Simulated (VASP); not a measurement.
Calculation: PBE GGA, VASP's PBE PAW potentials (set 64) (plane waves; VASP 6.6.1).

The input files of a VASP run:

File KPOINTS:
```
K-points
0
gamma
 5 5 1
```

### POSCAR
```
Au16F
1
    5.8764807546     0.0000000000     0.0000000000
    2.9382408865     5.0891818367     0.0000000000
    0.0000000000     0.0000000000    21.4555708732
Au F
16 1
Direct
  0.0000000000   0.0000000000   0.3320665429
  0.4998756794   0.0002486412   0.3331176773
  0.0002486412   0.4998756794   0.3331176773
  0.4998756794   0.4998756794   0.3331176773
  0.1662897435   0.1662897435   0.4444331109
  0.6674215130   0.1662897435   0.4444331109
  0.1662897435   0.6674215130   0.4444331109
  0.6666670000   0.6666670000   0.4439078923
  0.8330229679   0.3339530642   0.5538785903
  0.3333330000   0.3333330000   0.5539695920
  0.8330229679   0.8330229679   0.5538785903
  0.3339530642   0.8330229679   0.5538785903
  0.0000000000   0.0000000000   0.6638958914
  0.5040605207   0.9918789586   0.6641763532
  0.9918789586   0.5040605207   0.6641763532
  0.5040605207   0.5040605207   0.6641763532
  0.3333330000   0.3333330000   0.7420338862
```

**INCAR**
```
! general
SYSTEM   =  Au16F
PREC     =  Normal
ENCUT    =  400   ! plane-wave cut-off (eV)
LREAL    =  F   ! projection in real space or not
LASPH    =  T   ! aspherical one-centre terms

! electronic loop
EDIFF    =  1E-6   ! SCF stop (eV)
NELM     =  100
NELMIN   =  4
ALGO     =  Normal   ! blocked Davidson
LMAXMIX  =  6

! smearing
ISMEAR   =  1
SIGMA    =  0.1

! functional
GGA      =  PE

! output
LWAVE    =  F
LCHARG   =  F
LORBIT   =  11   ! lm-projected
LVHAR    =  T

! other
LDIPOL   =  T
IDIPOL   =  3
DIPOL    =  0.5 0.5 0.5
```

POTCAR, in this order: Au F (PBE.64 set). Program: vasp_std. Read from the step before: WAVECAR.

The resulting files:

### OSZICAR
```
       N       E                     dE             d eps       ncg     rms          rms(c)
DAV:   1    -0.521446443091E+02   -0.52145E+02   -0.15931E-03  1644   0.189E-01    0.658E-02
DAV:   2    -0.521470139742E+02   -0.23697E-02   -0.31912E-02  1706   0.862E-01    0.254E-01
DAV:   3    -0.521444328770E+02    0.25811E-02   -0.18848E-02  1749   0.661E-01    0.972E-03
DAV:   4    -0.521444439502E+02   -0.11073E-04   -0.62114E-05  1220   0.209E-02    0.289E-03
DAV:   5    -0.521444444810E+02   -0.53083E-06   -0.17180E-06   804   0.522E-03
   1 F= -.52144444E+02 E0= -.52143915E+02  d E =-.158987E-02
```

OUTCAR:
```
------------------------ aborting loop because EDIFF is reached ----------------------------------------
  FORCE on cell =-STRESS in cart. coord.  units (eV):
  Direction    XX          YY          ZZ          XY          YZ          ZX
  --------------------------------------------------------------------------------------
  Total       -4.9293101     -4.9293105     -1.1862424     -0.0000005      0.0000000      0.0000000
  in kB      -12.3081098    -12.3081108     -2.9619565     -0.0000012      0.0000000      0.0000000
  external PRESSURE =      -9.1927257 kB  Pullay stress =       0.0000000 kB
  volume of cell :      641.66
      direct lattice vectors                 reciprocal lattice vectors
     5.876480755  0.000000000  0.000000000     0.170169876 -0.098247636  0.000000000
     2.938240887  5.089181837  0.000000000     0.000000000  0.196495239  0.000000000
     0.000000000  0.000000000 21.455570873     0.000000000  0.000000000  0.046607942
 POSITION                                       TOTAL-FORCE (eV/Angst)
 -----------------------------------------------------------------------------------
      0.00000      0.00000      7.12468        -0.000000      0.000000     -0.010875
      2.93824      0.00127      7.14723         0.000000      0.003730     -0.011116
      1.47022      2.54396      7.14723         0.003230     -0.001865     -0.011116
      4.40626      2.54396      7.14723        -0.003230     -0.001865     -0.011116
      1.46580      0.84628      9.53557        -0.003070     -0.001772      0.005966
      4.41069      0.84628      9.53557         0.003070     -0.001772      0.005966
      2.93824      3.39663      9.53557         0.000000      0.003545      0.005966
      5.87648      3.39279      9.52430        -0.000000      0.000000      0.006359
      5.87648      1.69955     11.88378         0.000000      0.003979      0.001318
      2.93824      1.69639     11.88573        -0.000000      0.000000      0.005566
      7.34287      4.23941     11.88378        -0.003446     -0.001990      0.001318
      4.41009      4.23941     11.88378         0.003446     -0.001990      0.001318
      0.00000      0.00000     14.24427        -0.000000      0.000000     -0.024117
      5.87648      5.04785     14.25028        -0.000000     -0.017023      0.009615
      7.30981      2.56526     14.25028        -0.014743      0.008512      0.009615
      4.44315      2.56526     14.25028         0.014743      0.008512      0.009615
      2.93824      1.69639     15.92076         0.000000      0.000000      0.005718
 -----------------------------------------------------------------------------------
    total drift:                                0.005779      0.003335     -0.010661
  FREE ENERGIE OF THE ION-ELECTRON SYSTEM (eV)
  ---------------------------------------------------
  free  energy   TOTEN  =       -52.1444444810 eV

  energy  without entropy=      -52.1428546159  energy(sigma->0) =      -52.14391453

 total charge

# of ion       s       p       d       tot
------------------------------------------
    1        0.542   0.237   8.768   9.547
    2        0.540   0.241   8.768   9.550
    3        0.540   0.241   8.768   9.550
    4        0.540   0.241   8.768   9.550
    5        0.523   0.314   8.775   9.612
    6        0.523   0.314   8.775   9.612
    7        0.523   0.314   8.775   9.612
    8        0.529   0.315   8.770   9.614
    9        0.520   0.322   8.771   9.614
   10        0.525   0.312   8.775   9.613
   11        0.520   0.322   8.771   9.614
   12        0.520   0.322   8.771   9.614
   13        0.536   0.227   8.795   9.558
   14        0.501   0.251   8.786   9.537
   15        0.501   0.251   8.786   9.537
   16        0.501   0.251   8.786   9.537
   17        1.784   4.256   0.000   6.040
--------------------------------------------------
tot         10.167   8.732 140.410 159.309
```
(Selected blocks of OUTCAR.)

At this cut-off the stress carries a Pulay error, which pulls relaxed volumes low.

The cell is a thin slab with vacuum, built from Au (fcc): (111) face, F adsorbed.
